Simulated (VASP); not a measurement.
Computed with PBE GGA, VASP's PBE PAW potentials (set 64) (plane waves; VASP).

VASP ran on this input.

File KPOINTS:
```
Automatic mesh
0
Gamma
1 1 1
0 0 0
```

### POSCAR
```
C37Si35
1
    4.6409808260    -8.0384148411     0.0000000000
    4.6409808260     8.0384148411     0.0000000000
    0.0000000000     0.0000000000    10.1276834096
Si C
35 37
Direct
  0.0000000000   0.0000000000   0.0000000000
  0.9991200000   0.9942510000   0.5045840000
  0.2239710000   0.1172630000   0.7460100000
  0.1116820000   0.2272940000   0.2468620000
  0.0000000000   0.3333330000   0.0000000000
  0.0008540000   0.3393120000   0.4995730000
  0.2173210000   0.4446630000   0.7463360000
  0.1111110000   0.5555560000   0.2501800000
  0.0000000000   0.6666670000   0.0000000000
  0.0000000000   0.6666670000   0.5000000000
  0.2222220000   0.7777780000   0.7501800000
  0.1111110000   0.8888890000   0.2501800000
  0.3333330000   0.0000000000   0.0000000000
  0.3342150000   0.9960450000   0.4988330000
  0.5555560000   0.1111110000   0.7501800000
  0.4426380000   0.2155950000   0.2498500000
  0.3333330000   0.3333330000   0.0000000000
  0.5564400000   0.4404130000   0.7549570000
  0.4455030000   0.5585120000   0.2453810000
  0.3333330000   0.6666670000   0.0000000000
  0.3395520000   0.6692920000   0.4972180000
  0.5555560000   0.7777780000   0.7501800000
  0.4444440000   0.8888890000   0.2501800000
  0.6666670000   0.0000000000   0.0000000000
  0.6666670000   0.0000000000   0.5000000000
  0.8888890000   0.1111110000   0.7501800000
  0.7777780000   0.2222220000   0.2501800000
  0.6666670000   0.3333330000   0.0000000000
  0.6673560000   0.3282370000   0.4960720000
  0.8888890000   0.4444440000   0.7501800000
  0.7777780000   0.5555560000   0.2501800000
  0.6666670000   0.6666670000   0.0000000000
  0.6620530000   0.6634980000   0.5002680000
  0.8888890000   0.7777780000   0.7501800000
  0.7777780000   0.8888890000   0.2501800000
  0.0000000000   0.0000000000   0.8121600000
  0.0000000000   0.0000000000   0.3121600000
  0.2185570000   0.1135390000   0.5656620000
  0.1111110000   0.2222220000   0.0632900000
  0.0000000000   0.3333330000   0.8121600000
  0.0000000000   0.3333330000   0.3121600000
  0.2160780000   0.4405860000   0.5642800000
  0.1111110000   0.5555560000   0.0632900000
  0.0000000000   0.6666670000   0.8121600000
  0.0000000000   0.6666670000   0.3121600000
  0.2222220000   0.7777780000   0.5632900000
  0.1111110000   0.8888890000   0.0632900000
  0.3333330000   0.0000000000   0.8121600000
  0.3333330000   0.0000000000   0.3121600000
  0.5555560000   0.1111110000   0.5632900000
  0.4444440000   0.2222220000   0.0632900000
  0.3300310000   0.3332480000   0.4969770000
  0.3282700000   0.3277070000   0.8157270000
  0.3381960000   0.3328560000   0.3101390000
  0.5604970000   0.4439870000   0.5632650000
  0.4444440000   0.5555560000   0.0632900000
  0.3333330000   0.6666670000   0.8121600000
  0.3333330000   0.6666670000   0.3121600000
  0.5555560000   0.7777780000   0.5632900000
  0.4444440000   0.8888890000   0.0632900000
  0.6666670000   0.0000000000   0.8121600000
  0.6666670000   0.0000000000   0.3121600000
  0.8888890000   0.1111110000   0.5632900000
  0.7777780000   0.2222220000   0.0632900000
  0.6666670000   0.3333330000   0.8121600000
  0.6666670000   0.3333330000   0.3121600000
  0.8888890000   0.4444440000   0.5632900000
  0.7777780000   0.5555560000   0.0632900000
  0.6666670000   0.6666670000   0.8121600000
  0.6666670000   0.6666670000   0.3121600000
  0.8888890000   0.7777780000   0.5632900000
  0.7777780000   0.8888890000   0.0632900000
```

**INCAR**
```
# general
SYSTEM=C37Si35
PREC  =Normal
ENCUT =400
LREAL =Auto
LASPH =T
ISYM  =0
NELECT=286.0

# electronic loop
EDIFF =1E-5
NELM  =100
NELMIN=4
ALGO  =Fast

# smearing
ISMEAR=0
SIGMA =0.05

# functional
GGA   =PE

# ions
IBRION=2
NSW   =60
ISIF  =2
EDIFFG=-0.03

# output
LWAVE =F
LCHARG=F
```

POTCAR, in this order: Si C (PBE.64 set). Program: vasp_gam.

Output

**OSZICAR**
```
...
   2 F= -.54901060E+03 E0= -.54897569E+03  d E =-.159194E+01
       N       E                     dE             d eps       ncg     rms          rms(c)
DAV:   1    -0.549023112466E+03   -0.12520E-01   -0.22889E+00   424   0.362E+00    0.393E-01
RMM:   2    -0.549025849774E+03   -0.27373E-02   -0.52146E-02   360   0.524E-01    0.199E-01
RMM:   3    -0.549025568446E+03    0.28133E-03   -0.81593E-03   361   0.203E-01    0.841E-02
RMM:   4    -0.549025647863E+03   -0.79417E-04   -0.19123E-03   368   0.880E-02    0.316E-02
RMM:   5    -0.549025672270E+03   -0.24407E-04   -0.35319E-04   383   0.376E-02    0.137E-02
RMM:   6    -0.549025678278E+03   -0.60083E-05   -0.67087E-05   313   0.167E-02
   3 F= -.54902568E+03 E0= -.54899188E+03  d E =-.160703E+01
       N       E                     dE             d eps       ncg     rms          rms(c)
DAV:   1    -0.549429524752E+03   -0.40385E+00   -0.12264E+02   376   0.268E+01    0.293E+00
RMM:   2    -0.549597819420E+03   -0.16829E+00   -0.27330E+00   360   0.377E+00    0.130E+00
RMM:   3    -0.549593884262E+03    0.39352E-02   -0.39271E-01   364   0.138E+00    0.830E-01
RMM:   4    -0.549591563285E+03    0.23210E-02   -0.85303E-02   370   0.579E-01    0.309E-01
RMM:   5    -0.549592561058E+03   -0.99777E-03   -0.14849E-02   385   0.248E-01    0.140E-01
RMM:   6    -0.549592794446E+03   -0.23339E-03   -0.31202E-03   378   0.113E-01    0.426E-02
RMM:   7    -0.549592860155E+03   -0.65709E-04   -0.71267E-04   406   0.507E-02    0.215E-02
RMM:   8    -0.549592866555E+03   -0.63992E-05   -0.10667E-04   332   0.216E-02    0.664E-03
RMM:   9    -0.549592868867E+03   -0.23126E-05   -0.25776E-05   239   0.104E-02
   4 F= -.54959287E+03 E0= -.54956051E+03  d E =-.567191E+00
       N       E                     dE             d eps       ncg     rms          rms(c)
DAV:   1    -0.549592904264E+03   -0.37709E-04   -0.95605E-03   412   0.236E-01    0.209E-02
RMM:   2    -0.549592915878E+03   -0.11615E-04   -0.19214E-04   347   0.307E-02    0.113E-02
RMM:   3    -0.549592914986E+03    0.89267E-06   -0.27548E-05   236   0.114E-02    0.497E-03
RMM:   4    -0.549592915307E+03   -0.32095E-06   -0.52775E-06   217   0.451E-03
   5 F= -.54959292E+03 E0= -.54956053E+03  d E =-.567237E+00
       N       E                     dE             d eps       ncg     rms          rms(c)
DAV:   1    -0.549678149167E+03   -0.85234E-01   -0.16514E+01   392   0.102E+01    0.116E+00
RMM:   2    -0.549692837205E+03   -0.14688E-01   -0.37404E-01   360   0.147E+00    0.554E-01
RMM:   3    -0.549689204492E+03    0.36327E-02   -0.62656E-02   361   0.570E-01    0.244E-01
RMM:   4    -0.549689528729E+03   -0.32424E-03   -0.14009E-02   366   0.245E-01    0.988E-02
RMM:   5    -0.549689682712E+03   -0.15398E-03   -0.25313E-03   380   0.103E-01    0.404E-02
RMM:   6    -0.549689724460E+03   -0.41747E-04   -0.44535E-04   370   0.459E-02    0.165E-02
RMM:   7    -0.549689732568E+03   -0.81085E-05   -0.10622E-04   373   0.208E-02    0.857E-03
RMM:   8    -0.549689733701E+03   -0.11329E-05   -0.17074E-05   221   0.916E-03
   6 F= -.54968973E+03 E0= -.54965870E+03  d E =-.968184E-01
       N       E                     dE             d eps       ncg     rms          rms(c)
DAV:   1    -0.549692009908E+03   -0.22773E-02   -0.30827E-01   408   0.139E+00    0.157E-01
RMM:   2    -0.549692283438E+03   -0.27353E-03   -0.69661E-03   360   0.200E-01    0.756E-02
RMM:   3    -0.549692214433E+03    0.69005E-04   -0.11658E-03   361   0.778E-02    0.323E-02
RMM:   4    -0.549692221424E+03   -0.69905E-05   -0.25900E-04   365   0.333E-02    0.128E-02
RMM:   5    -0.549692224138E+03   -0.27144E-05   -0.44710E-05   268   0.141E-02
   7 F= -.54969222E+03 E0= -.54966093E+03  d E =-.993088E-01
       N       E                     dE             d eps       ncg     rms          rms(c)
DAV:   1    -0.549712600569E+03   -0.20379E-01   -0.26972E+00   392   0.410E+00    0.516E-01
RMM:   2    -0.549713228604E+03   -0.62804E-03   -0.51763E-02   360   0.539E-01    0.233E-01
RMM:   3    -0.549712651343E+03    0.57726E-03   -0.10235E-02   361   0.222E-01    0.900E-02
RMM:   4    -0.549712782135E+03   -0.13079E-03   -0.21761E-03   377   0.949E-02    0.427E-02
RMM:   5    -0.549712796867E+03   -0.14732E-04   -0.31017E-04   367   0.402E-02    0.147E-02
RMM:   6    -0.549712804097E+03   -0.72300E-05   -0.77532E-05   337   0.187E-02
   8 F= -.54971280E+03 E0= -.54968313E+03  d E =-.205800E-01
       N       E                     dE             d eps       ncg     rms          rms(c)
DAV:   1    -0.549712915285E+03   -0.11842E-03   -0.16396E-02   432   0.319E-01    0.394E-02
RMM:   2    -0.549712923690E+03   -0.84050E-05   -0.33459E-04   360   0.433E-02    0.181E-02
RMM:   3    -0.549712921504E+03    0.21863E-05   -0.66980E-05   350   0.179E-02    0.735E-03
RMM:   4    -0.549712922283E+03   -0.77942E-06   -0.12909E-05   217   0.779E-03
   9 F= -.54971292E+03 E0= -.54968340E+03  d E =-.206981E-01
       N       E                     dE             d eps       ncg     rms          rms(c)
DAV:   1    -0.549718778698E+03   -0.58572E-02   -0.92470E-01   376   0.241E+00    0.310E-01
RMM:   2    -0.549719116045E+03   -0.33735E-03   -0.18968E-02   360   0.329E-01    0.150E-01
RMM:   3    -0.549718858923E+03    0.25712E-03   -0.37379E-03   362   0.135E-01    0.532E-02
RMM:   4    -0.549718913905E+03   -0.54982E-04   -0.88305E-04   376   0.583E-02    0.254E-02
RMM:   5    -0.549718921436E+03   -0.75311E-05   -0.11622E-04   369   0.239E-02    0.941E-03
RMM:   6    -0.549718924164E+03   -0.27275E-05   -0.27645E-05   239   0.111E-02
  10 F= -.54971892E+03 E0= -.54969038E+03  d E =-.600188E-02
       N       E                     dE             d eps       ncg     rms          rms(c)
DAV:   1    -0.549718925305E+03   -0.38691E-05   -0.40592E-05   352   0.151E-02    0.243E-03
RMM:   2    -0.549718925487E+03   -0.18196E-06   -0.24143E-06   204   0.395E-03    0.147E-03
RMM:   3    -0.549718925499E+03   -0.12067E-07   -0.24231E-07    99   0.158E-03    0.658E-04
RMM:   4    -0.549718925497E+03    0.24011E-08   -0.27847E-08    65   0.135E-03
  11 F= -.54971893E+03 E0= -.54969038E+03  d E =-.600321E-02
       N       E                     dE             d eps       ncg     rms          rms(c)
DAV:   1    -0.549720841379E+03   -0.19159E-02   -0.30621E-01   384   0.139E+00    0.176E-01
RMM:   2    -0.549720897886E+03   -0.56507E-04   -0.57161E-03   360   0.176E-01    0.778E-02
RMM:   3    -0.549720847406E+03    0.50480E-04   -0.11694E-03   363   0.730E-02    0.278E-02
RMM:   4    -0.549720866583E+03   -0.19177E-04   -0.27929E-04   380   0.314E-02    0.144E-02
RMM:   5    -0.549720868899E+03   -0.23156E-05   -0.34816E-05   251   0.130E-02
  12 F= -.54972087E+03 E0= -.54969184E+03  d E =-.194340E-02
       N       E                     dE             d eps       ncg     rms          rms(c)
DAV:   1    -0.549720920452E+03   -0.53869E-04   -0.90140E-03   424   0.237E-01    0.304E-02
RMM:   2    -0.549720923909E+03   -0.34567E-05   -0.18332E-04   360   0.315E-02    0.137E-02
RMM:   3    -0.549720923170E+03    0.73878E-06   -0.39742E-05   262   0.132E-02    0.523E-03
RMM:   4    -0.549720923656E+03   -0.48599E-06   -0.69808E-06   206   0.548E-03
  13 F= -.54972092E+03 E0= -.54969183E+03  d E =-.199816E-02
       N       E                     dE             d eps       ncg     rms          rms(c)
DAV:   1    -0.549721731637E+03   -0.80847E-03   -0.11732E-01   376   0.863E-01    0.110E-01
RMM:   2    -0.549721736041E+03   -0.44043E-05   -0.19044E-03   360   0.104E-01    0.485E-02
RMM:   3    -0.549721716328E+03    0.19714E-04   -0.40894E-04   363   0.432E-02    0.169E-02
RMM:   4    -0.549721723595E+03   -0.72678E-05   -0.98261E-05   355   0.184E-02
  14 F= -.54972172E+03 E0= -.54969204E+03  d E =-.799939E-03
```

### OUTCAR
```
------------------------ aborting loop because EDIFF is reached ----------------------------------------
  FORCE on cell =-STRESS in cart. coord.  units (eV):
  Direction    XX          YY          ZZ          XY          YZ          ZX
  --------------------------------------------------------------------------------------
  Total      -34.5706512    -34.2496051    -46.3866413      0.8687257      0.0345134     -0.1156433
  in kB      -73.2989648    -72.6182617    -98.3520028      1.8419293      0.0731776     -0.2451946
  external PRESSURE =     -81.4230764 kB  Pullay stress =       0.0000000 kB
  volume of cell :      755.65
      direct lattice vectors                 reciprocal lattice vectors
     4.640980826 -8.038414841  0.000000000     0.107735847 -0.062201318  0.000000000
     4.640980826  8.038414841  0.000000000     0.107735847  0.062201318  0.000000000
     0.000000000  0.000000000 10.127683410     0.000000000  0.000000000  0.098739263
  FREE ENERGIE OF THE ION-ELECTRON SYSTEM (eV)
  ---------------------------------------------------
  free  energy   TOTEN  =      -549.7217235954 eV

  energy  without entropy=     -549.6623526020  energy(sigma->0) =     -549.69203810

 reached required accuracy - stopping structural energy minimisation
```
(Selected blocks of OUTCAR.)

**CONTCAR**
```
C37Si35
   1.00000000000000
     4.6409808259999998   -8.0384148410999998    0.0000000000000000
     4.6409808259999998    8.0384148410999998    0.0000000000000000
     0.0000000000000000    0.0000000000000000   10.1276834095999995
  Si              C
    35    37
Direct
     0.0014247060202634    0.0010127438240576    0.9998521586433254
     0.0025213448691282    0.0037840634477774    0.4991374428461645
     0.2246615742771121    0.1160711322655293    0.7469987927862792
     0.1125220847276721    0.2227810024080071    0.2552883585197943
     0.0014624108432104    0.3339032858668101    0.9998518109312180
     0.0025165960832317    0.3315879854833206    0.4992018091251696
     0.2246564205364222    0.4419061661791545    0.7469930460953865
     0.1108796242022327    0.5553721709852979    0.2502579151702805
     0.0001659628097861    0.6667815491074852    0.9999386664460241
     0.9995966017965828    0.6662077786611791    0.5000536157331602
     0.2221236226564909    0.7776817463018806    0.7504408734265337
     0.1108625899139125    0.8885194338415805    0.2502322547505469
     0.3330760498799945    0.0010136478718748    0.9997933116985974
     0.3342510473684459    0.0038197266042123    0.4990692310629261
     0.5554385531882343    0.1110127778450487    0.7497474698404741
     0.4433287933225332    0.2227508128850952    0.2553843405821923
     0.3335190043623226    0.3334775152783485    0.0014729244939930
     0.5507115946187884    0.4418923589715398    0.7471368235865037
     0.4433658616956007    0.5534935771875855    0.2554337490711322
     0.3331319209858181    0.6655101175714139    0.9997983620450740
     0.3343425600025943    0.6630858414231061    0.4990752603890204
     0.5554890518510677    0.7775204350572272    0.7497399287803336
     0.4442647738146022    0.8885944323730512    0.2493224484363105
     0.6668709076698790    0.0000565635733395    0.9993964931938636
     0.6662251934283461    0.9994333858652366    0.4990302619093017
     0.8889221577518767    0.1111246806890002    0.7497644170911736
     0.7775915198325040    0.2218946621455081    0.2495035013545374
     0.6659996786948835    0.3337627199279536    0.9999638752718205
     0.6618125357019999    0.3314676921302194    0.4992949148314800
     0.8888885075052674    0.4444834461035702    0.7505273801008207
     0.7776806859690431    0.5552284970672845    0.2503534905626695
     0.6659820150311017    0.6654446189047353    0.9999722413190679
     0.6618182888073688    0.6629595794935876    0.4992441387730883
     0.8889047460865276    0.7777137186132523    0.7505066386265479
     0.7775642467065176    0.8884942722481669    0.2494827356329420
     0.0014408434221454    0.0011102149783483    0.8116049573267324
     0.9996419343970173    0.9993848113187243    0.3131037598222863
     0.2342564811709679    0.1353515975119809    0.5542884239862823
     0.1127936266562296    0.2231089481558097    0.0651587887796257
     0.0014499796375869    0.3336130722474811    0.8116035584934214
     0.9996667055756133    0.3333978812740420    0.3131649999332156
     0.2342085052294388    0.4317712805764229    0.5543530235654713
     0.1112290185510781    0.5556632757556927    0.0619167830726045
     0.9999218773614723    0.6665926851077826    0.8133761723040386
     0.9999889354733670    0.6665323051522781    0.3131000939242275
     0.2219279290277851    0.7773422696411852    0.5621428500914853
     0.1111777105814321    0.8889309006938364    0.0619186712419254
     0.3327453661623046    0.0010238721532047    0.8115340517866192
     0.3331786396933994    0.9993235044766331    0.3130358466217488
     0.5555991143624822    0.1103391649863186    0.5615767521627810
     0.4437146901421534    0.2230510585497978    0.0651857590402049
     0.3324496088647821    0.3324418261795188    0.4976323055964922
     0.3332946018003797    0.3332686649755533    0.8154191791210201
     0.3332232046770898    0.3331164244123361    0.3356062599843961
     0.5309031472917557    0.4318079997209506    0.5545889417018200
     0.4437127428211254    0.5539623926607412    0.0652372595063398
     0.3328265890405953    0.6649331386346866    0.8115347689024798
     0.3332038649634356    0.6669049306440158    0.3130475661325807
     0.5556742908030380    0.7780153241276873    0.5615537077555773
     0.4440811715476178    0.8887282486617374    0.0607206545216282
     0.6665137038272476    0.9997861807812247    0.8125198251107433
     0.6666444758661481    0.9997846829246504    0.3121206726802561
     0.8879410595608637    0.1104618458685786    0.5615909945833087
     0.7781192038997817    0.2226081550889970    0.0609680612890216
     0.6653371614163375    0.3334738722252003    0.8116767298196120
     0.6671037998680703    0.3332391067823856    0.3132637936723626
     0.8886410474566117    0.4442169708929131    0.5622128210492982
     0.7779029249188512    0.5554823246147232    0.0620169320080184
     0.6653388123531120    0.6648846969684297    0.8116725861782262
     0.6671148158981295    0.6667484150098176    0.3132204520607197
     0.8887072057072171    0.7774089141838909    0.5622048178911098
     0.7780879769619566    0.8886459038599770    0.0609304951545724
```

At this cut-off the stress carries a Pulay error, which pulls relaxed volumes low. The cell is charged, with a uniform compensating background, so its total energy and pressure also depend on the arbitrary zero of the average potential: the pressure printed here is not a physical pressure of the crystal. The supercell is sampled at Γ alone, which is coarse: total energies, pressure and levels can be off, energies of defects by several tenths of an eV.

The cell is a supercell with a defect, built from SiC (4h): C_Si, charge +2. The two missing electrons leave partly filled levels at the top of the valence band, not an emptied defect level in the gap, so this is closer to a neutral antisite with two holes in the host than to a true +2 state of the defect. The run is not spin-polarised, so no state with unpaired spins was tried.
